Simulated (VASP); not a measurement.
Sb2Te3 (tetradymite): the formation energy from VASP (plane waves, PAW) at several levels of theory. The references are the elements' solids at the same level; no temperature or zero-point terms are added. Without a dispersion term in the relaxation, distances and binding between the weakly bound layers, chains or molecules are unreliable, and so is what depends on them.    Spin-orbit coupling is left out; for Sb and Te much of its effect on the total energies cancels between the compound and the elements.

| level | formation energy (eV/atom) |
|---|---|
| PBE | -0.130 |
| PBEsol | -0.124 |

The cell of the PBE run:

```
Sb2Te3
1.0
   10.48693    -2.16683     0.01000
   10.48693     2.16683     0.01000
   10.03566     0.00000     3.73583
Sb Te
2 3
Direct
  0.39696   0.39696   0.39696
  0.60304   0.60304   0.60304
  0.00000   0.00000   0.00000
  0.21500   0.21500   0.21500
  0.78500   0.78500   0.78500
```

Only levels that ran to the end are used. Left out are those held back, those with too coarse a band path, GW runs whose mesh misses a band edge, hybrids' fits of cells that aren't cubic and levels without matching references; a question may draw on a part of the rest.
